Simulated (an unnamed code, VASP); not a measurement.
**Cross-check of Pt2SeS between VASP and the unnamed code**

One calculation is typed for both programs; each brings its own data sets. How far apart do they land? The cell is generated by rule, not measured, and may not be a known phase. The cell is taken from a series of runs on this material, whose earlier steps may have relaxed, scaled, displaced or heated it; both programs get it as it stands.

Calculated with the unnamed code; plane waves, with VASP 6.6.1 beside it; PBEsol.

The structure was built from a prototype and need not be the compound's stable phase.

**1. Starting point**

The structure is tetragonal, space group P-4m2 (No. 115). The conventional cell has a = 3.559 Å, b = 3.559 Å, c = 6.236 Å, α = 90.00°, β = 90.00°, γ = 90.00°. Nearest to Pt lie 2 S at 2.32 Å and 2 Se at 2.41 Å. Nearest to S lie 4 Pt at 2.32 Å. Se has 4 Pt at 2.41 Å nearest. Farther neighbours and most contacts between anions are not listed.

As a file:

```cif
data_structure
_symmetry_space_group_name_H-M 'P 1'
_symmetry_Int_Tables_number 1
_cell_length_a 3.5591
_cell_length_b 3.5591
_cell_length_c 6.2360
_cell_angle_alpha 90.000
_cell_angle_beta 90.000
_cell_angle_gamma 90.000
_cell_volume 78.99
loop_
_atom_site_label
_atom_site_type_symbol
_atom_site_fract_x
_atom_site_fract_y
_atom_site_fract_z
_atom_site_occupancy
Pt1 Pt 0.00000 0.50000 0.01075 1
Pt2 Pt 0.50000 0.00000 0.48925 1
S3 S 0.00000 0.00000 0.25000 1
Se4 Se 0.00000 0.00000 0.75000 1
```

**2. The unnamed code: zone-centre phonons, PBEsol**

The unnamed code runs on its default PAW (the set named soft_2) files.

Second derivatives magnify differences that forces hide, and they need a tight electronic threshold.

input.yaml

```yaml
crystal:
  lattice:
    - [3.5591489253, 0.0, 0.0]
    - [0.0, 3.5591489253, 0.0]
    - [0.0, 0.0, 6.2359815821]
  atoms:
    - { symbol: Pt, position: [0.0, 0.5, 0.0107484095] }
    - { symbol: Pt, position: [0.5, 0.0, 0.4892515905] }
    - { symbol: S, position: [0.0, 0.0, 0.25] }
    - { symbol: Se, position: [0.0, 0.0, 0.75] }
kpoints:
  mp_grid: { grid: [8, 8, 6] }
hamiltonian:
  xc: pbesol
scf:
  occupations: { method: fixed }
output:
  eigenvalues: true
phonons:
  method: dfpt
  dielectric: true
  rigid_motions: translations
```

Run with:

```sh
$ dft run input.yaml --threads 8 --pin off --max-ram 14336MiB --backend cpu --events-out ev --progress --plain --runs-dir out
```

Numbers of over 12 decimals in the logs are rounded to 6 here.

The program printed:

```text
Engine: dft, aarch64-unknown-linux-gnu
Pseudopotentials: kind: paw
Pseudopotential: Pt, paw, valence charge 18, recommended cutoff 420 eV (normal), Pt.paw
Pseudopotential: S, paw, valence charge 6, recommended cutoff 420 eV (normal), S.paw
Pseudopotential: Se, paw, valence charge 16, recommended cutoff 420 eV (normal), Se.paw
Functional definition: PBEsol
  exchange = pbesol_x
  correlation = pbesol_c
Crystal: 4 atoms, lattice volume = 78.995 Å³
Basis set: ecut = 420 eV, 1537 PW (Γ), exchange–correlation on 48×48×96 points (8 copies of the dense FFT grid, shifted against one another)
Bands: 35, of which v1, the nominal top of the filled ones, is band 29 counted from 1 (28 counted from 0)
Symmetry: 8 space group operations
k-points: 196 of 384 (irreducible under 1 space group operation, time reversal used)
Non-local potential: Pt, projectors of the file, l = 0: 3, l = 1: 2, l = 2: 2, l = 3: 1
Non-local potential: S, projectors of the file, l = 0: 2, l = 1: 2, l = 2: 2
Non-local potential: Se, projectors of the file, l = 0: 2, l = 1: 2, l = 2: 3, l = 3: 1
PAW form: soft (Blöchl's): semilocal exchange-correlation on the pseudo side does not see the compensation charge
PAW frozen core: Pt, regenerated for the run's functional, and the local potential with it (the file was generated under x = pbe(κ = 0.804, μ = 0.219515), c = pbe(β = 0.066725))
PAW frozen core: S, regenerated for the run's functional, and the local potential with it (the file was generated under x = pbe(κ = 0.804, μ = 0.219515), c = pbe(β = 0.066725))
PAW frozen core: Se, regenerated for the run's functional, and the local potential with it (the file was generated under x = pbe(κ = 0.804, μ = 0.219515), c = pbe(β = 0.066725))
PAW one-centre angular grid: Pt, 590 points (default); XC on 64 Gauss nodes
PAW one-centre angular grid: S, 110 points (default); XC on 64 Gauss nodes
PAW one-centre angular grid: Se, 590 points (default); XC on 64 Gauss nodes
Initial density: superposition of atomic densities (neutral atoms: chi_scale 0, normalization atom), corrected by the library's trained network
Initial wavefunctions: pseudopotential atomic-orbital guess
Functional: x = pbesol(κ = 0.804, μ = 0.123457), c = pbesol(β = 0.046)
SCF iter   1: F=—  HF=-31078.127127 eV  |F-HF|=—  |Δ(HF+E_count)|=         —  Δρ=6.06e-3  dr2=4.30e-2  ethr=1.77e-3  ⟨swp⟩=5.0  Hψ=23740  notcnv=0  defer=766
preconditioner: auto → Resta (q_TF=auto, 2.591 Å⁻¹)  ε∞=7.6  [insulator: Δε(μ)=0.275 eV  Ē_g=9.213 eV  n_scr=20 (ndim 8)  ℏωp=23.6 eV  f_vac=0.035  ε∞_Penn≈7.6]
SCF iter   2: F=—  HF=-31078.119533 eV  |F-HF|=—  |Δ(HF+E_count)|=   7.59e-3  Δρ=2.57e-3  dr2=6.68e-3  ethr=7.41e-5  ⟨swp⟩=2.9  Hψ=11866  notcnv=0  defer=783
SCF iter   3: F=—  HF=-31078.118465 eV  |F-HF|=—  |Δ(HF+E_count)|=   1.07e-3  Δρ=9.10e-4  dr2=9.27e-4  ethr=1.15e-5  ⟨swp⟩=2.0  Hψ=9597  notcnv=0  defer=783
SCF iter   4: F=—  HF=-31078.118446 eV  |F-HF|=—  |Δ(HF+E_count)|=   1.94e-5  Δρ=3.21e-4  dr2=1.29e-4  ethr=1.60e-6  ⟨swp⟩=2.6  Hψ=10237  notcnv=0  defer=742
SCF iter   5: F=—  HF=-31078.118466 eV  |F-HF|=—  |Δ(HF+E_count)|=   2.02e-5  Δρ=1.17e-4  dr2=1.30e-5  ethr=2.22e-7  ⟨swp⟩=2.0  Hψ=10674  notcnv=0  defer=370
SCF iter   6: F=—  HF=-31078.118474 eV  |F-HF|=—  |Δ(HF+E_count)|=   7.45e-6  Δρ=3.88e-5  dr2=1.55e-6  ethr=2.23e-8  ⟨swp⟩=2.0  Hψ=10674  notcnv=0  defer=302
SCF iter   7: F=—  HF=-31078.118473 eV  |F-HF|=—  |Δ(HF+E_count)|=   5.23e-7  Δρ=1.27e-5  dr2=9.58e-8  ethr=2.68e-9  ⟨swp⟩=2.0  Hψ=10674  notcnv=0  defer=302
SCF iter   8: F=—  HF=-31078.118473 eV  |F-HF|=—  |Δ(HF+E_count)|=   6.02e-8  Δρ=2.57e-6  dr2=4.77e-9  ethr=1.65e-10  ⟨swp⟩=2.0  Hψ=9428  notcnv=0  defer=302
SCF iter   9: F=—  HF=-31078.118473 eV  |F-HF|=—  |Δ(HF+E_count)|=   1.79e-9  Δρ=5.44e-7  dr2=3.44e-10  ethr=8.22e-12  ⟨swp⟩=2.0  Hψ=9444  notcnv=0  defer=302
SCF iter  10: F=-31078.118473 eV  HF=-31078.118473 eV  |F-HF|=7.28e-12  |Δ(HF+E_count)|=  9.09e-11  Δρ=1.43e-7  dr2=2.40e-11  ethr=1.00e-12  ⟨swp⟩=11.2  Hψ=38338  notcnv=0
SCF 1 converged in 10 iterations: F = -31078.118473 eV  dr2 = 2.40e-11
  greatest PAW one-centre occupation: 1.000 electrons in one spin orbital (limit 2), on the Se atom at site 3 (counted from 0), in its partial waves of l = 2
NSCF: frozen V_eff on 57 k-points
DFPT response loops at Γ: preconditioner auto → Resta (q_TF=auto, 2.591 Å⁻¹)  ε∞=15.4 (no band partly filled); β = 1.00, the filter's whole step (`scf.mixing.beta` (0.50) is not read by the response loops at its default; to damp them type it under 1.00, their step now; it binds the ground state too); Broyden in place of MSR1
── the response to a field inside a basis, on 16×16×10 k-points: an SCF that follows is theirs, and a resumed run solves both again ──
Bands: 30, of which v1, the nominal top of the filled ones, is band 29 counted from 1 (28 counted from 0)
k-points: 180 of 2560 (time reversal used)
Initial density: handed on by an earlier stage of this run
Initial wavefunctions: pseudopotential atomic-orbital guess (no wavefunctions were taken with the density)
Eigensolver: Dense (180 Hₖ)
SCF iter   1: F=—  HF=-31078.093107 eV  |F-HF|=—  |Δ(HF+E_count)|=         —  Δρ=2.89e-4  dr2=1.42e-5  ethr=1.00e-1
preconditioner: auto → Resta (q_TF=auto, 2.591 Å⁻¹)  ε∞=15.5  [insulator: Δε(μ)=0.321 eV  Ē_g=6.203 eV  n_scr=20 (ndim 8)  ℏωp=23.6 eV  f_vac=0.027  ε∞_Penn≈15.5]
SCF iter   2: F=—  HF=-31078.093110 eV  |F-HF|=—  |Δ(HF+E_count)|=   3.01e-6  Δρ=1.51e-4  dr2=3.85e-6  ethr=2.44e-8
SCF iter   3: F=—  HF=-31078.093112 eV  |F-HF|=—  |Δ(HF+E_count)|=   1.99e-6  Δρ=2.59e-5  dr2=2.65e-7  ethr=6.65e-9
SCF iter   4: F=-31078.093112 eV  HF=-31078.093112 eV  |F-HF|=4.16e-9  |Δ(HF+E_count)|=   6.52e-8  Δρ=6.91e-6  dr2=5.06e-8  ethr=4.58e-10
SCF 1 converged in 4 iterations: F = -31078.093112 eV  dr2 = 5.06e-8
DFPT response loops at Γ: preconditioner auto → Resta (q_TF=auto, 2.591 Å⁻¹)  ε∞=13.6 (no band partly filled); β = 1.00, the filter's whole step (`scf.mixing.beta` (0.50) is not read by the response loops at its default; to damp them type it under 1.00, their step now; it binds the ground state too); Broyden in place of MSR1
WARN: field response: inside a basis, on 16×16×10 points, no mesh in reach settles it: take ε∞, Z* and everything formed from them with what they may err, as stated (eps_inf_uncertainty, zstar_uncertainty_e), and compare with field_mesh: kpoints on a denser kpoints.mp_grid
WARN: field response: ε∞ stands inside a basis, on 16×16×10 points; the force constants stand on the 8×8×6 k-mesh, whose period is 9.72 times the interband length at k = (-0.5000, -0.5000, 0.0000), direct gap 0.253 eV, under 14: take them and everything formed from them as unconverged, and compare with a denser kpoints.mp_grid
SCF converged after 10 iterations
Free energy (F): -31078.118473 eV
Harris-Foulkes:  -31078.118473 eV  (|F-HF|=7.28e-12)
Internal energy: -31078.118473 eV  (E = F + TS)
E sigma→0 (E₀):  -31078.118473 eV
Fermi energy:    12.315209 eV
--- Per-component energies (eV) ---
  E_band       = -933.700461
  E_kinetic    = 1506.014892
  E_local      = -7179.768343  (includes V_loc(G=0)·N_el)
  E_nonlocal   = -156.461419
  E_hartree    = 3030.672289
  E_xc         = -720.559275
  E_vxc        = -790.939167  (∫ρ·V_xc dr)
  E_paw        = -21087.259521  (= ΣΔE_a)
  E_vpaw       = -373.890606  (= ΣTr[D̂ρ^β])
  E_aug_tail   = -0.000233  (compensation charges beyond the density's cutoff)
  E_ewald      = -6472.401225
  E_core_change = 1.644362  (= ΣΔE_core)
  E_smearing   = -0.000000  (= −TS)
  E_closure    = -0.000000  (closes the sum)
  Σ components = -31078.118473   (vs F -31078.118473, Δ=0.00e0)
--- Band table (eV; the first three rows and the last of 196) ---
  k-point 0: bands = [... 25 lower, 10.3275, 10.3885, 10.5914, 11.4422, 15.7073, 15.9675, 15.9675, 17.5027, ... 2 higher]
  k-point 1: bands = [... 25 lower, 10.5757, 10.9124, 10.9124, 11.1531, 15.4958, 15.4958, 16.1757, 17.6416, ... 2 higher]
  k-point 2: bands = [... 25 lower, 10.5362, 10.7039, 11.7150, 11.7150, 14.5851, 14.5851, 17.1097, 17.9344, ... 2 higher]
  k-point 195: bands = [... 25 lower, 11.4079, 11.4079, 12.1307, 12.1307, 13.5196, 14.4747, 15.4542, 15.7191, ... 2 higher]
--- Phonons (Γ-DFPT): 7 representative perturbations + reference, on 196 of 384 k-points (Σ response iterations 23) ---
  k mesh reduced under 1 symmetry operation, with k and −k counted as one. Each operation leaves every solved perturbation unchanged. A smaller set is not considered because the run solves the response to a homogeneous field
  ASR residual: 1.613e-4 → 0.000e0 eV/Å²; symmetrization residual: 4.638e-6 eV/Å²
  ASR residual per site (eV/Å²): 1.61e-4 1.61e-4 9.96e-5 1.68e-5
  Γ frequencies (cm⁻¹): 0.00 0.00 0.00 97.78 97.78 163.19 229.00 229.00 286.16 361.27 361.27 431.22
  ε∞ (high-frequency dielectric tensor):
       13.563916     0.000000     0.000000
        0.000000    13.563916     0.000000
        0.000000     0.000000    21.188592
  ε⁰ (static dielectric tensor: ions relaxed, cell fixed):
       15.852661    -0.000000     0.000000
       -0.000000    15.852661    -0.000000
        0.000000    -0.000000    21.515286
  ε⁰ − ε∞ (ionic part):
        2.288744    -0.000000     0.000000
       -0.000000     2.288744    -0.000000
        0.000000    -0.000000     0.326694
  softest optical mode at Γ: 97.78 cm⁻¹; the repairs (sum rule, projections) moved no ω² at Γ by more than (1.15 cm⁻¹)²
  Born effective charges Z* (e; rows j = field, columns β = displacement):
    site 0:
        -2.29153    0.00000   -0.00000
         0.00000    0.44544    0.00000
        -0.00000    0.00000   -1.06446
    site 1:
         0.44544    0.00000   -0.00000
         0.00000   -2.29153    0.00000
        -0.00000    0.00000   -1.06446
    site 2:
         0.69888    0.00000    0.00000
         0.00000    0.69888    0.00000
         0.00000    0.00000    1.21300
    site 3:
         1.14721    0.00000    0.00000
         0.00000    1.14721    0.00000
         0.00000    0.00000    0.91593
  Z* charge neutrality: 2.712e-3 e pre-enforcement
  solved inside a basis spanned on kpoints, on 16×16×10 k-points, which do not settle them: ε∞ is read to err by 2.8e-1, Z* by 3.3e-2 e (field_mesh: kpoints solves on kpoints); Z* is corrected for what the basis lacks
  optical modes at Γ without the LO–TO term, one row a degenerate level:
      ω (cm⁻¹)  modes    IR ((D/Å)²/amu)
         97.78      2             1.5077
        163.19      1             0.0000
        229.00      2             0.1954
[...]
optical modes at Γ + LO–TO along q̂ = [1.0000, 0.0000, 0.0000]:
      ω (cm⁻¹)  modes    IR ((D/Å)²/amu)
[...]
optical modes at Γ + LO–TO along q̂ = [0.0000, 1.0000, 0.0000]:
      ω (cm⁻¹)  modes    IR ((D/Å)²/amu)
[...]
362.75      1             0.5448
        431.22      1             1.0383
  optical modes at Γ + LO–TO along q̂ = [0.0000, 0.0000, 1.0000]:
      ω (cm⁻¹)  modes    IR ((D/Å)²/amu)
         97.78      2             1.5077
        163.19      1             0.0000
        229.00      2             0.1954
        287.33      1             0.5201
        361.27      2             1.0578
        432.76      1             1.0518
```

Wall time 2.9 min (8 threads of Arm Neoverse N1, shared host); peak memory 2.3 GiB.

The column dr2 measures how far the density is from self-consistency, as an energy; F and HF (Harris–Foulkes) agree once it is small.

[end of part 1 of 3]

[Lines on the potential files, build, host, timing and source positions are cut from VASP's logs without a mark.]

[Logs are printed without paths, hosts, clocks, repeated set-up lines and the standing remarks that a program may print on its own settings, such as how far it seeks lower states.]

[Hosts, paths, dates, database ids (printed as entryN), source tags and the programs' standing remarks are cut or masked in the printed files.]

[VASP runs that did not converge can be left out without a line of their own.]
